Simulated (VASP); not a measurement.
# C₂NH₅, constrained molecular dynamics: which settings are enough?

C₂NH₅, molecule in box, 8 atoms in the cell. PBE, constrained or biased molecular dynamics; PAW potentials C, N, H (PBE set). VASP 6.6.1.

Wanted: energy drift within 1 meV/atom/ps; spread of the total energy within 1 meV/atom.

Temperature (K): 300; Held coordinates: all bonds to hydrogen; Forces: trained on the fly.

POSCAR:
```
H5C2N
   1.00000000000000
     9.0000000000000000    0.0000000000000000    0.0000000000000000
     0.0000000000000000    9.5000000000000000    0.0000000000000000
     0.0000000000000000    0.0000000000000000    8.0000000000000000
  C               N               H
     2     1     5
Direct
     0.6074191545658743    0.7304238244380034    0.2011272867911617
     0.5383080526207881    0.6632978980734004    0.3516729142105951
     0.4723723890754905    0.7245587025659546    0.4731147494230613
     0.5532298108839275    0.6926283775589088    0.0859507928239856
     0.5972399556265020    0.8454807466312215    0.2069218019913371
     0.7259741641170142    0.7021434715025556    0.1908404545031210
     0.5450291957546038    0.5474742094881675    0.3579942265883391
     0.4727138881034577    0.8324426551690755    0.4547848305581141
```

The series start from Time step (fs): 1; SHAKETOL: 1e-6. Each series keeps the choices made before it, and each single choice may use up half of a tolerance.

## Time step (fs)

| Time step (fs) | Energy drift (meV/atom/ps) | Spread of the total energy (meV/atom) | Time (s) |
|---|---|---|---|
| 4 | 0.1 | 0.9 | 6.4 |
| 3 | 0.0 | 0.5 | 7.6 |
| 2 | 0.0 | 0.2 | 11 |
| 1.5 | 0.0 | 0.1 | 13 |
| 1 | 0.0 | 0.0 | 21 |
| 0.5 (reference) | 0.0 | 0.0 | 37 |

## SHAKETOL

| SHAKETOL | Energy drift (meV/atom/ps) | Spread of the total energy (meV/atom) | Time (s) |
|---|---|---|---|
| 0.01 | -1.3 | 4.0 | 7.4 |
| 0.001 | -0.7 | 2.1 | 7.8 |
| 0.0001 | -0.1 | 0.5 | 7.2 |
| 1e-5 | 0.0 | 0.4 | 7.1 |
| 1e-6 | 0.0 | 0.5 | 7.6 |
| 1e-8 (reference) | 0.0 | 0.4 | 9.6 |

## Question

The rows run from the loosest to the tightest. For each series: choose the loosest value from which every tighter one stays within half of the tolerance.

## Answer

- Time step (fs): 3
- SHAKETOL: 0.0001

## All choices together

| Input | Energy drift (meV/atom/ps) | Spread of the total energy (meV/atom) | Time (s) |
|---|---|---|---|
| no constraints at a long step (naive) | no result | no result | 1.8 |
| chosen settings | -0.1 | 0.5 | 7.2 |
| reference settings throughout | 0.0 | 0.0 | 40 |

The tolerance is met.

## The input

INCAR:
```
SYSTEM = H5C2N
PREC = Normal
ENCUT = 400
ISYM = 0
ISMEAR = 0
SIGMA = 0.05
LWAVE = .False.
LCHARG = .False.
ML_LMLFF = .True.
ML_MODE = run
NWRITE = 0
IBRION = 0
ISIF = 2
TEBEG = 300
POTIM = 3.0
RANDOM_SEED = 381381 0 0
MDALGO = 1
ANDERSEN_PROB = 0.0
SHAKETOL = 1E-4
NSW = 3330
ML_OUTBLOCK = 10
```

KPOINTS:
```
k-points
0
Gamma
  1 1 1
```

ICONST:
```
R 1 5 0
R 1 6 0
R 1 4 0
R 2 7 0
R 3 8 0
```

Commands:
```
cat potpaw_PBE.64/C/POTCAR potpaw_PBE.64/N/POTCAR potpaw_PBE.64/H/POTCAR > POTCAR
cp ../ML_FF ML_FF
cp ../POSCAR.min POSCAR
mpirun -np 4 vasp_gam > vasp.out
```

Limits: ML_FF is the force field of an earlier training run on this subject; POSCAR.min is its relaxed minimum; forces come from a force field fitted to DFT on this subject alone.

The chosen input took VASP 6.6.1 7.2 s on 4 cores (Intel Xeon Platinum 8488C (Sapphire Rapids)), a shared host.
